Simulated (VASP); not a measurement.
# IrOs in VASP: a series of runs

Runs on IrOs. Level: PBEsol. Tasks: single point.

Program: VASP 6.6.1. These are calculated values, not measurements. Logs are shortened: lines on timing, memory, paths and dates and some standing lists are left out, and cuts for length are marked.

## Step 1: The slab as given

The cell holds a slab with vacuum, 2 atoms: a = 2.632 Å, b = 2.632 Å, c = 27.632 Å, α = 90.00°, β = 90.00°, γ = 90.00°.

The cell was built by a generator and needn't be a form met in nature.

## Step 2: Single point, PBEsol

Contents of INCAR:

```
SYSTEM = IrOs
  ALGO = Normal
  DIPOL = 0.5 0.5 0.234
  EDIFF = 1E-6
  ENCUT = 520
  GGA = PS
  IDIPOL = 3
  ISIF = 2
  ISMEAR = 0
  LASPH = .TRUE.
  LCHARG = .FALSE.
  LDIPOL = .TRUE.
  LREAL = .FALSE.
  LWAVE = .FALSE.
  NBANDS = 16
  NELM = 100
  PREC = Accurate
  SIGMA = 0.1
```

Contents of KPOINTS:

```
k-points
0
G
  12 12 1
  0 0 0
```

Contents of POSCAR:

```
IrOs
1.0
    2.6317866786      0.0000000000      0.0000000000
    0.0000000000      2.6317866786      0.0000000000
    0.0000000000      0.0000000000     27.6317587693
Ir Os
1 1
Direct
    0.0000000000      0.0000000000      0.2015889393
    0.5000000000      0.5000000000      0.2658398664
```

Potentials or basis: VASP PAW PBE potentials, release 64 (Ir, Os).

The run is started by

```bash
cat potpaw_PBE.64/Ir/POTCAR potpaw_PBE.64/Os/POTCAR > POTCAR
mpirun -np 1 vasp_std > vasp.out
```

OUTCAR:

```text
SYSTEM = IrOs
   EDIFF = 1E-6
   ENCUT = 520
   GGA = PS
   ISIF = 2
   ISMEAR = 0
   LASPH = .TRUE.
   LREAL = .FALSE.
   NELM = 100
   PREC = Accurate

 ion  position               nearest neighbor table
   1  0.000  0.000  0.202-   2 2.57   2 2.57   2 2.57   2 2.57
   2  0.500  0.500  0.266-   1 2.57   1 2.57   1 2.57   1 2.57

  LATTYP: Found a simple tetragonal cell.
 ALAT       =     2.6317866786
 C/A-ratio  =    10.4992395447

  Lattice vectors:

 A1 = (   2.6317866786,   0.0000000000,   0.0000000000)
 A2 = (   0.0000000000,   2.6317866786,   0.0000000000)
 A3 = (   0.0000000000,   0.0000000000,  27.6317587693)

Analysis of symmetry for initial positions (statically):
=====================================================================
 Subroutine PRICEL returns:
 Original cell was already a primitive cell.

 Routine SETGRP: Setting up the symmetry group for a
 simple tetragonal supercell.

 Subroutine GETGRP returns: Found  8 space group operations
 (whereof  8 operations were pure point group operations)
 out of a pool of 16 trial point group operations.

The static configuration has the point symmetry C_4v.

Analysis of symmetry for dynamics (positions and initial velocities):
=====================================================================
 Subroutine PRICEL returns:
 Original cell was already a primitive cell.

 Routine SETGRP: Setting up the symmetry group for a
 simple tetragonal supercell.

 Subroutine GETGRP returns: Found  8 space group operations
 (whereof  8 operations were pure point group operations)
 out of a pool of 16 trial point group operations.

The dynamic configuration has the point symmetry C_4v.

 Subroutine INISYM returns: Found  8 space group operations
 (whereof  8 operations are pure point group operations),
 and found     1 'primitive' translations

----------------------------------------------------------------------------------------

                                     Primitive cell

  volume of cell :     191.3859

  direct lattice vectors                    reciprocal lattice vectors
     2.631786679  0.000000000  0.000000000     0.379970006  0.000000000  0.000000000
     0.000000000  2.631786679  0.000000000     0.000000000  0.379970006  0.000000000
     0.000000000  0.000000000 27.631758769     0.000000000  0.000000000  0.036190241

  length of vectors
     2.631786679  2.631786679 27.631758769     0.379970006  0.379970006  0.036190241

  position of ions in fractional coordinates (direct lattice)
     0.000000000  0.000000000  0.201588939
     0.500000000  0.500000000  0.265839866

  ion indices of the primitive-cell ions
   primitive index   ion index
                 1           1
                 2           2

----------------------------------------------------------------------------------------

 KPOINTS: k-points

Automatic generation of k-mesh.
 Grid dimensions read from file:
 generate k-points for:   12   12    1

 Generating k-lattice:

  Cartesian coordinates                     Fractional coordinates (reciprocal lattice)
     0.031664167  0.000000000  0.000000000     0.083333333  0.000000000  0.000000000
     0.000000000  0.031664167  0.000000000     0.000000000  0.083333333  0.000000000
     0.000000000  0.000000000  0.036190241     0.000000000  0.000000000  1.000000000

  Length of vectors
     0.031664167  0.031664167  0.036190241

  Shift w.r.t. Gamma in fractional coordinates (k-lattice)
     0.000000000  0.000000000  0.000000000

 Subroutine IBZKPT returns following result:
 ===========================================

 Found     28 irreducible k-points:

 Following reciprocal coordinates:
            Coordinates               Weight
  0.000000  0.000000  0.000000      1.000000
  0.083333  0.000000  0.000000      4.000000
  0.166667  0.000000  0.000000      4.000000
  0.250000  0.000000  0.000000      4.000000
  0.333333  0.000000  0.000000      4.000000
  0.416667  0.000000  0.000000      4.000000
[... 16 lines left out ...]
  0.333333  0.333333  0.000000      4.000000
  0.416667  0.333333  0.000000      8.000000
 [... further k-points ...]
   k-points           NKPTS =     28   k-points in BZ     NKDIM =     28   number of bands    NBANDS=     16
   number of dos      NEDOS =    301   number of ions     NIONS =      2
   total plane-waves  NPLWV =  84000
   dimension x,y,z NGX =    20 NGY =   20 NGZ =  210
   dimension x,y,z NGXF=    40 NGYF=   40 NGZF=  420
   ions per type =               1   1
   NGX,Y,Z   is equivalent  to a cutoff of  12.63, 12.63, 12.63 a.u.
   NGXF,Y,Z  is equivalent  to a cutoff of  25.27, 25.27, 25.27 a.u.
 SYSTEM =  IrOs
   PREC   = accura    normal or accurate (medium, high low for compatibility)
   ISTART =      0    job   : 0-new  1-cont  2-samecut
   ICHARG =      2    charge: 1-file 2-atom 10-const
   ISPIN  =      1    spin polarized calculation?
   LNONCOLLINEAR =      F non collinear calculations
   LSORBIT =      F    spin-orbit coupling
   LASPH  =      T    aspherical Exc in radial PAW
   ENCUT  =  520.0 eV  38.22 Ry    6.18 a.u.   4.89  4.89 51.38*2*pi/ulx,y,z
   NELM   =    100;   NELMIN=  2; NELMDL= -5     # of ELM steps
   EDIFF  = 0.1E-05   stopping-criterion for ELM
   LREAL  =      F    real-space projection
   EDIFFG = 0.1E-04   stopping-criterion for IOM
   NSW    =      0    number of steps for IOM
   IBRION =     -1    ionic relax: 0-MD 1-quasi-New 2-CG
   NFREE  =      0    steps in history (QN), initial steepest desc. (CG)
   ISIF   =      2    stress and relaxation
   ISYM   =      2    0-nonsym 1-usesym 2-fastsym
   POTIM  = 0.5000    time-step for ionic-motion
   TEBEG  =    0.0;   TEEND  =   0.0 temperature during run
   PSTRESS=    0.0 pullay stress
   NELECT =      17.0000    total number of electrons
   NUPDOWN=      -1.0000    fix difference up-down
   EMIN   =  10.00;   EMAX   =-10.00  energy-range for DOS
   EFERMI =   0.00;   METHOD = LEGACY
   ISMEAR =     0;   SIGMA  =   0.10  broadening in eV -4-tet -1-fermi 0-gaus
   EFERMI_NEDOS =   21; number of points for ismear=-14 and -15
   IALGO  =     38    algorithm
   IMIX   =      4    mixing-type and parameters
     AMIX     =   0.40;   BMIX     =  1.00
     AMIX_MAG =   1.60;   BMIX_MAG =  1.00
  volume/ion in A,a.u.               =      95.69       645.77
  Fermi-wavevector in a.u.,A,eV,Ry     =   0.730446  1.380342  7.259398  0.533551
  Thomas-Fermi vector in A             =   1.822417
   LORBIT       =      0    0 simple, 1 ext, 2 COOP (PROOUT), +10 PAW based schemes
   GGA     = PS    functional components
   LHFCALC =     F    Hartree Fock is set to
   AEXX    =    0.0000 exact exchange contribution
   IVDW    =     0    specifies the selected vdW correction
   LEPSILON=     F    determine dielectric tensor
   LRPA    =     F    only Hartree local field effects (RPA)
 non-spin polarized calculation
 Gauss-broadening in eV      SIGMA  =   0.10
  energy-cutoff  :      520.00
  volume of cell :      191.39
 maximum number of plane-waves:      5204
 NGX is ok and might be reduce to    20
   NGX =  9   NGY =  9   NGZ =103

 dipolmoment           0.000000      0.000000     -0.041622 electrons x Angstroem

 number of electron      17.0000001 magnetization

 dipolmoment           0.000000      0.000000      0.001578 electrons x Angstroem

 Free energy of the ion-electron system (eV)
  ---------------------------------------------------
  ext. energy  EPLUGINS =         0.00000000
  ---------------------------------------------------
  free energy    TOTEN  =       -18.70888595 eV

  energy without entropy =      -18.68931231  energy(sigma->0) =      -18.69909913

 E-fermi :  -3.1997     XC(G=0):  -2.8018

 val. band max:       -3.2127382606   @ k =   0.4167   0.4167   0.0000
 cond. band min:      -3.1551545971   @ k =   0.4167   0.2500   0.0000
 fundamental gap:      0.0575836635
 Fermi energy:        -3.1996839916

 k-point     1 :       0.0000    0.0000    0.0000
  band No.  band energies     occupation
      1     -12.5958      2.00000
      2     -10.6025      2.00000
      3     -10.0940      2.00000
      4      -7.4971      2.00000
      5      -5.4841      2.00000
      6      -5.4841      2.00000
[... 8 lines left out ...]
     15       2.1359      0.00000
     16       2.5434      0.00000

 k-point     2 :       0.0833    0.0000    0.0000
  band No.  band energies     occupation
      1     -12.3838      2.00000
      2     -10.4292      2.00000
      3      -9.9240      2.00000
      4      -7.3666      2.00000
      5      -5.9999      2.00000
      6      -5.4714      2.00000
[... 8 lines left out ...]
     15       2.3045      0.00000
     16       2.7211      0.00000

 k-point     3 :       0.1667    0.0000    0.0000
  band No.  band energies     occupation
      1     -11.8184      2.00000
      2     -10.1660      2.00000
      3      -9.2534      2.00000
      4      -7.0171      2.00000
      5      -6.5510      2.00000
      6      -5.4578      2.00000
[... 8 lines left out ...]
     15       2.7916      0.00000
     16       3.2434      0.00000

 k-point     4 :       0.2500    0.0000    0.0000
  band No.  band energies     occupation
      1     -11.1078      2.00000
      2      -9.9868      2.00000
      3      -8.3143      2.00000
      4      -6.8075      2.00000
      5      -6.3806      2.00000
      6      -5.5077      2.00000
[... 8 lines left out ...]
     15       3.5666      0.00000
     16       4.0558      0.00000
[... 324 lines left out ...]
 k-point    22 :       0.5000    0.2500    0.0000
  band No.  band energies     occupation
      1      -9.1934      2.00000
      2      -9.1405      2.00000
      3      -8.6558      2.00000
      4      -8.5585      2.00000
      5      -5.6265      2.00000
      6      -4.9834      2.00000
[... 8 lines left out ...]
     15       7.3071      0.00000
     16       7.3786      0.00000

 k-point    23 :       0.3333    0.3333    0.0000
  band No.  band energies     occupation
      1      -9.3352      2.00000
      2      -8.8961      2.00000
      3      -8.7312      2.00000
      4      -8.5669      2.00000
      5      -5.2892      2.00000
      6      -4.6739      2.00000
[... 8 lines left out ...]
     15       6.6089      0.00000
     16       7.0583      0.00000

 k-point    24 :       0.4167    0.3333    0.0000
  band No.  band energies     occupation
      1      -9.4552      2.00000
      2      -9.2729      2.00000
      3      -8.9381      2.00000
      4      -8.9000      2.00000
      5      -4.8042      2.00000
      6      -4.2784      2.00000
[... 8 lines left out ...]
     15       7.5868      0.00000
     16       7.8118      0.00000

 [... further k-points ...]

------------------------ aborting loop because EDIFF is reached ----------------------------------------

 vacuum level on the upper side and lower side of the slab       (xc-potential included)         0.011        -0.029

  FORCE on cell =-STRESS in cart. coord.  units (eV):
  Direction    XX          YY          ZZ          XY          YZ          ZX
  --------------------------------------------------------------------------------------
  -------------------------------------------------------------------------------------
  Total        0.4499821      0.4499821     -0.3460019      0.0000000      0.0000000     -0.0000000
  in kB        3.7670024      3.7670024     -2.8965378      0.0000000      0.0000000     -0.0000000
  external PRESSURE =       1.5458223 kB  Pullay stress =       0.0000000 kB

 VOLUME and BASIS-vectors are now :
 -----------------------------------------------------------------------------
  energy-cutoff  :      520.00
  volume of cell :      191.39
      direct lattice vectors                 reciprocal lattice vectors
     2.631786679  0.000000000  0.000000000     0.379970006  0.000000000  0.000000000
     0.000000000  2.631786679  0.000000000     0.000000000  0.379970006  0.000000000
     0.000000000  0.000000000 27.631758769     0.000000000  0.000000000  0.036190241

 POSITION                                       TOTAL-FORCE (eV/Angst)
 -----------------------------------------------------------------------------------
      0.00000      0.00000      5.57026         0.000000     -0.000000      0.185305
      1.31589      1.31589      7.34562         0.000000      0.000000     -0.185305
 -----------------------------------------------------------------------------------
    total drift:                                0.000000      0.000000     -0.000016

  FREE ENERGIE OF THE ION-ELECTRON SYSTEM (eV)
  ---------------------------------------------------
  free  energy   TOTEN  =       -18.7088859534 eV

  energy  without entropy=      -18.6893123145  energy(sigma->0) =      -18.69909913

 vacuum level on the upper side and lower side of the slab         2.271         2.230
```

Wall time 83 s (1 thread of Intel Xeon 6975P-C (Granite Rapids), shared host); peak memory 0.33 GiB.

What came out:

```yaml
Free_energy: -18.7089 eV
Largest_force: 0.185 eV/Å
Band_gap_on_the_k_mesh: none (metal or under the smearing width)
```

Forces on the atoms (eV/Å):
```
Ir   0.000  0.000  0.185
Os   0.000  0.000 -0.185
```

Levels at points of the mesh, in eV from the Fermi level:
| k point | band 6 | band 7 | band 8 | band 9 | band 10 | band 11 |
| --- | --- | --- | --- | --- | --- | --- |
| (0.00, 0.00, 0.00) | -2.28 | -1.81 | -1.45 | 0.10 | 1.51 | 1.51 |
| (0.50, 0.00, 0.00) | -2.55 | -1.77 | -1.75 | 1.06 | 1.47 | 2.45 |
| (0.50, 0.50, 0.00) | -0.68 | 0.13 | 0.75 | 2.45 | 3.83 | 5.13 |

Caveat: the PAW data sets were made with another functional, which shifts forces and pressure a little.

## Step 3: Single point, PBEsol

This run uses another cell than the first one, of 96.91 Å³/atom, 1.013 times its volume.

Contents of INCAR:

```
  PREC = Accurate
  ENCUT = 520
  EDIFF = 1E-6
  ISMEAR = 0
  SIGMA = 0.1
  LREAL = F
  LASPH = T
  NELM = 60
  ALGO = Normal
  ISIF = 2
  LWAVE = F
  LCHARG = T
  LDIPOL = T
  IDIPOL = 3
  DIPOL = 0.5 0.5 0.234
  GGA = PS
  LELF = T
  LVHAR = T
  LVACPOTAV = T
  NBANDS = 16
```

Contents of KPOINTS:

```
Automatic mesh
0
Gamma
  12 12 1
```

Contents of POSCAR:

```
IrOs
1.0
    2.6484052576      0.0000000000      0.0000000000
    0.0000000000      2.6484052576      0.0000000000
    0.0000000000      0.0000000000     27.6317587693
Ir Os
1 1
Direct
    0.0000000000      0.0000000000      0.2022374371
    0.5000000000      0.5000000000      0.2651913686
```

Potentials or basis: VASP PAW PBE potentials, release 64 (Ir, Os).

The run is started by

```bash
cat potpaw_PBE.64/Ir/POTCAR potpaw_PBE.64/Os/POTCAR > POTCAR
mpirun -np 1 vasp_std > vasp.out
```

Run time: 79 s. Hardware: 1 thread of Intel Xeon 6975P-C (Granite Rapids), shared host; peak memory 0.33 GiB.

It converged, with:

| Item | Value |
| --- | --- |
| Free energy | -18.7150 eV |
| Largest force | 0.088 eV/Å |
| Band gap on the k mesh | none (metal or under the smearing width) |
| Work function of the upper face | 5.49 eV |
| Work function of the lower face | 5.45 eV |

Forces on the atoms (eV/Å):
```
Ir   0.000  0.000 -0.088
Os   0.000  0.000  0.088
```

Levels at points of the mesh, in eV from the Fermi level:
```
           k point  band 4  band 5  band 6  band 7  band 8  band 9  band 10  band 11  band 12  band 13
(0.00, 0.00, 0.00)   -4.13   -2.40   -2.40   -1.75   -1.31   -0.10     1.48     1.48     1.82     2.05
(0.50, 0.00, 0.00)   -3.42   -2.91   -2.71   -1.82   -1.78    1.12     1.51     2.43     2.74     5.20
(0.50, 0.50, 0.00)   -6.04   -0.65   -0.65    0.16    0.79    2.29     3.67     5.01     5.01    10.10
```

Caveat: the PAW data sets were made with another functional, which shifts forces and pressure a little. The run has no spin-orbit coupling, so splittings on Ir, Os are missing.
